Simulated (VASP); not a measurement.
Output of a VASP run:

**OUTCAR**
```
 ion  position               nearest neighbor table
   1  0.333  0.750  0.326-   3 2.59   2 2.59   2 2.59
   2  0.667  0.250  0.376-   3 2.59   3 2.59   4 2.59   1 2.59   1 2.59
   3  0.000  0.750  0.425-   2 2.59   2 2.59   5 2.59   1 2.59   4 2.59   4 2.59
   4  0.333  0.250  0.475-   5 2.59   5 2.59   6 2.59   2 2.59   3 2.59   3 2.59
   5  0.667  0.750  0.525-   4 2.59   4 2.59   3 2.59   7 2.59   6 2.59   6 2.59
   6  0.000  0.250  0.575-   7 2.59   7 2.59   8 2.59   4 2.59   5 2.59   5 2.59
   7  0.333  0.750  0.624-   6 2.59   6 2.59   5 2.59   8 2.59   8 2.59
   8  0.667  0.250  0.674-   6 2.59   7 2.59   7 2.59
  LATTYP: Found a simple orthorhombic cell.
 ALAT       =     2.5932519069
 B/A-ratio  =     1.6329931096
 C/A-ratio  =     9.4875755367
 Subroutine PRICEL returns:
 Original cell was already a primitive cell.
 Subroutine GETGRP returns: Found  4 space group operations
The static configuration has the point symmetry S_2 .
 The point group associated with its full space group is C_2h.
The dynamic configuration has the point symmetry S_2 .
 Subroutine INISYM returns: Found  4 space group operations
 Subroutine IBZKPT returns following result:
 Found     24 irreducible k-points:

 Following reciprocal coordinates:
            Coordinates               Weight
  0.000000  0.000000  0.000000      1.000000
  0.090909  0.000000  0.000000      2.000000
  0.181818  0.000000  0.000000      2.000000
  0.272727  0.000000  0.000000      2.000000
  0.363636  0.000000  0.000000      2.000000
  0.454545  0.000000  0.000000      2.000000
  0.000000  0.142857  0.000000      2.000000
  0.090909  0.142857  0.000000      4.000000
  0.181818  0.142857  0.000000      4.000000
  0.272727  0.142857  0.000000      4.000000
  0.363636  0.142857  0.000000      4.000000
  0.454545  0.142857  0.000000      4.000000
  0.000000  0.285714  0.000000      2.000000
  0.090909  0.285714  0.000000      4.000000
  0.181818  0.285714  0.000000      4.000000
  0.272727  0.285714  0.000000      4.000000
  0.363636  0.285714  0.000000      4.000000
  0.454545  0.285714  0.000000      4.000000
  0.000000  0.428571  0.000000      2.000000
  0.090909  0.428571  0.000000      4.000000
  0.181818  0.428571  0.000000      4.000000
  0.272727  0.428571  0.000000      4.000000
  0.363636  0.428571  0.000000      4.000000
  0.454545  0.428571  0.000000      4.000000
   k-points           NKPTS =     24   k-points in BZ     NKDIM =     24   number of bands    NBANDS=     62
   number of dos      NEDOS =    301   number of ions     NIONS =      8
   total plane-waves  NPLWV =  40320
   dimension x,y,z NGX =    14 NGY =   24 NGZ =  120
   dimension x,y,z NGXF=    28 NGYF=   48 NGZF=  240
   ions per type =               8
   PREC   = normal    normal or accurate (medium, high low for compatibility)
   ISTART =      0    job   : 0-new  1-cont  2-samecut
   ICHARG =      2    charge: 1-file 2-atom 10-const
   ISPIN  =      1    spin polarized calculation?
   LNONCOLLINEAR =      F non collinear calculations
   LSORBIT =      F    spin-orbit coupling
   INIWAV =      1    electr: 0-lowe 1-rand  2-diag
   ENCUT  =  400.0 eV  29.40 Ry    5.42 a.u.   4.23  6.91 40.12*2*pi/ulx,y,z
   NELM   =    100;   NELMIN=  4; NELMDL= -5     # of ELM steps
   EDIFF  = 0.1E-04   stopping-criterion for ELM
   LREAL  =      F    real-space projection
   NLSPLINE    = F    spline interpolate recip. space projectors
   LMAXMIX     =    4 max onsite mixed and CHGCAR
   VOSKOWN=      0    Vosko Wilk Nusair interpolation
   EDIFFG = -.3E-01   stopping-criterion for IOM
   NSW    =     50    number of steps for IOM
   NBLOCK =      1;   KBLOCK =     50    inner block; outer block
   IBRION =      2    ionic relax: 0-MD 1-quasi-New 2-CG
   NFREE  =      1    steps in history (QN), initial steepest desc. (CG)
   ISIF   =      2    stress and relaxation
   ISYM   =      2    0-nonsym 1-usesym 2-fastsym
   TEIN   =    0.0    initial temperature
   TEBEG  =    0.0;   TEEND  =   0.0 temperature during run
   SMASS  =  -3.00    Nose mass-parameter (am)
   PSTRESS=    0.0 pullay stress
...
```

OSZICAR:
```
...
DAV:   5    -0.682352240527E+02    0.15826E-03   -0.14264E-02  3860   0.867E-01    0.302E-01
DAV:   6    -0.682347713796E+02    0.45267E-03   -0.54698E-03  3904   0.517E-01    0.126E-01
DAV:   7    -0.682351346601E+02   -0.36328E-03   -0.36490E-03  3920   0.400E-01    0.216E-01
DAV:   8    -0.682347475706E+02    0.38709E-03   -0.23284E-03  3928   0.323E-01    0.232E-02
DAV:   9    -0.682347638617E+02   -0.16291E-04   -0.62724E-05  3312   0.559E-02    0.806E-03
DAV:  10    -0.682347650531E+02   -0.11914E-05   -0.41575E-06  1920   0.160E-02
  18 F= -.68234765E+02 E0= -.68234371E+02  d E =-.294549E-02
       N       E                     dE             d eps       ncg     rms          rms(c)
DAV:   1    -0.678719021331E+02    0.36286E+00   -0.54215E+01  3912   0.847E+01    0.160E+00
DAV:   2    -0.684936129729E+02   -0.62171E+00   -0.53135E+00  3544   0.154E+01    0.569E+00
DAV:   3    -0.682611533220E+02    0.23246E+00   -0.22776E+00  4000   0.863E+00    0.179E+00
DAV:   4    -0.682385096450E+02    0.22644E-01   -0.23452E-01  4058   0.303E+00    0.709E-01
DAV:   5    -0.682394096601E+02   -0.90002E-03   -0.60594E-02  4002   0.181E+00    0.678E-01
DAV:   6    -0.682366879890E+02    0.27217E-02   -0.26375E-02  3960   0.115E+00    0.244E-01
DAV:   7    -0.682380952222E+02   -0.14072E-02   -0.17045E-02  3904   0.866E-01    0.458E-01
DAV:   8    -0.682366121968E+02    0.14830E-02   -0.11300E-02  3912   0.732E-01    0.636E-02
DAV:   9    -0.682366595294E+02   -0.47333E-04   -0.33486E-04  3582   0.122E-01    0.295E-02
DAV:  10    -0.682366618860E+02   -0.23566E-05   -0.26518E-05  2376   0.409E-02
  19 F= -.68236662E+02 E0= -.68236705E+02  d E =-.484232E-02
       N       E                     dE             d eps       ncg     rms          rms(c)
DAV:   1    -0.681649377755E+02    0.71722E-01   -0.11090E+01  3896   0.385E+01    0.648E-01
DAV:   2    -0.682773843734E+02   -0.11245E+00   -0.10036E+00  3520   0.650E+00    0.212E+00
DAV:   3    -0.682404681899E+02    0.36916E-01   -0.31756E-01  4040   0.403E+00    0.720E-01
DAV:   4    -0.682429618232E+02   -0.24936E-02   -0.82026E-02  3914   0.182E+00    0.826E-01
DAV:   5    -0.682379270930E+02    0.50347E-02   -0.45072E-02  3888   0.148E+00    0.254E-01
DAV:   6    -0.682386971525E+02   -0.77006E-03   -0.12924E-02  3920   0.761E-01    0.367E-01
DAV:   7    -0.682377243037E+02    0.97285E-03   -0.69685E-03  3890   0.594E-01    0.621E-02
DAV:   8    -0.682377563960E+02   -0.32092E-04   -0.34483E-04  3890   0.127E-01    0.218E-02
DAV:   9    -0.682377590266E+02   -0.26306E-05   -0.21610E-05  2010   0.489E-02
  20 F= -.68237759E+02 E0= -.68237703E+02  d E =-.109714E-02
       N       E                     dE             d eps       ncg     rms          rms(c)
DAV:   1    -0.682347285163E+02    0.30279E-02   -0.47703E-01  3902   0.799E+00    0.130E-01
DAV:   2    -0.682397676090E+02   -0.50391E-02   -0.44294E-02  3568   0.138E+00    0.470E-01
DAV:   3    -0.682379169167E+02    0.18507E-02   -0.14517E-02  4016   0.848E-01    0.144E-01
DAV:   4    -0.682379794636E+02   -0.62547E-04   -0.27014E-03  3912   0.347E-01    0.141E-01
DAV:   5    -0.682378474013E+02    0.13206E-03   -0.15028E-03  3860   0.265E-01    0.608E-02
DAV:   6    -0.682378975728E+02   -0.50171E-04   -0.68729E-04  3736   0.174E-01    0.906E-02
DAV:   7    -0.682378396068E+02    0.57966E-04   -0.40635E-04  3400   0.143E-01    0.170E-02
DAV:   8    -0.682378410870E+02   -0.14803E-05   -0.17184E-05  2014   0.298E-02
  21 F= -.68237841E+02 E0= -.68237808E+02  d E =-.117920E-02
```

OUTCAR:
```
------------------------ aborting loop because EDIFF is reached ----------------------------------------
  FORCE on cell =-STRESS in cart. coord.  units (eV):
  Direction    XX          YY          ZZ          XY          YZ          ZX
  --------------------------------------------------------------------------------------
  Total       -1.4845561     -3.1018654     -0.6402590      0.0000000      0.0000000      0.0771338
  in kB       -8.8030561    -18.3933068     -3.7965800      0.0000000      0.0000000      0.4573847
  external PRESSURE =     -10.3309809 kB  Pullay stress =       0.0000000 kB
  volume of cell :      270.19
      direct lattice vectors                 reciprocal lattice vectors
     2.593251907  0.000000000  0.000000000     0.385616221  0.000000000  0.000000000
     0.000000000  4.234762495  0.000000000     0.000000000  0.236140752  0.000000000
     0.000000000  0.000000000 24.603673352     0.000000000  0.000000000  0.040644337
 POSITION                                       TOTAL-FORCE (eV/Angst)
 -----------------------------------------------------------------------------------
      0.68587      3.17607      8.22709        -0.002730      0.000000     -0.022992
      1.70193      1.05869      9.27087        -0.005809     -0.000000     -0.029027
      2.53976      3.17607     10.46072         0.006806      0.000000     -0.008961
      0.82403      1.05869     11.73539        -0.008743      0.000000      0.003142
      1.76922      3.17607     12.86828         0.008743      0.000000     -0.003142
      0.05349      1.05869     14.14295        -0.006806      0.000000      0.008961
      0.89132      3.17607     15.33280         0.005809      0.000000      0.029027
      1.90739      1.05869     16.37659         0.002730      0.000000      0.022992
 -----------------------------------------------------------------------------------
    total drift:                                0.000000      0.000000     -0.000000
  FREE ENERGIE OF THE ION-ELECTRON SYSTEM (eV)
  ---------------------------------------------------
  free  energy   TOTEN  =       -68.2378410870 eV

  energy  without entropy=      -68.2377429640  energy(sigma->0) =      -68.23780838

 reached required accuracy - stopping structural energy minimisation
```
(Selected blocks of OUTCAR.)

**POSCAR**
```
V(211) slab
1
    2.5932519069    -0.0000000000     0.0000000000
    0.0000000000     4.2347624953     0.0000000000
    0.0000000000     0.0000000000    24.6036733525
V
8
Direct
  0.3333330000   0.7500000000   0.3260970000
  0.6666670000   0.2500000000   0.3757840000
  1.0000000000   0.7500000000   0.4254700000
  0.3333330000   0.2500000000   0.4751570000
  0.6666670000   0.7500000000   0.5248430000
  0.0000000000   0.2500000000   0.5745300000
  0.3333330000   0.7500000000   0.6242160000
  0.6666670000   0.2500000000   0.6739030000
```

### Question
Reconstruct the remaining input files.

### Answer
One answer among several that fit: the input of the run itself, PBE GGA, plane waves, VASP's PBE PAW potentials (set 64).

INCAR:
```
# general
SYSTEM  = V(211) slab
PREC    = Normal
ENCUT   = 400
LREAL   = .FALSE.   # projection in real space or not
LASPH   = .TRUE.   # aspherical one-centre terms

# electronic loop
EDIFF   = 1E-5
NELM    = 100
NELMIN  = 4
ALGO    = Normal   # blocked Davidson
LMAXMIX = 4   # l cut-off of mixed one-centre charges

# smearing
ISMEAR  = 1
SIGMA   = 0.1   # width (eV)

# functional
GGA     = PE

# ions
IBRION  = 2
NSW     = 50   # most ionic steps
ISIF    = 2   # forces and stress, cell fixed
EDIFFG  = -0.03   # ionic stop

# output
LWAVE   = .TRUE.
LCHARG  = .FALSE.

# other
LDIPOL  = .TRUE.
IDIPOL  = 3
DIPOL   = 0.5 0.5 0.5
```

File KPOINTS:
```
K-points
0
gamma
 11 7 1
```

POTCAR, in this order: V_sv (PBE.64 set). Program: vasp_std.

The cell is a thin slab with vacuum, built from V (bcc): (211) face. The run is not spin-polarised, so no magnetic state was tried.
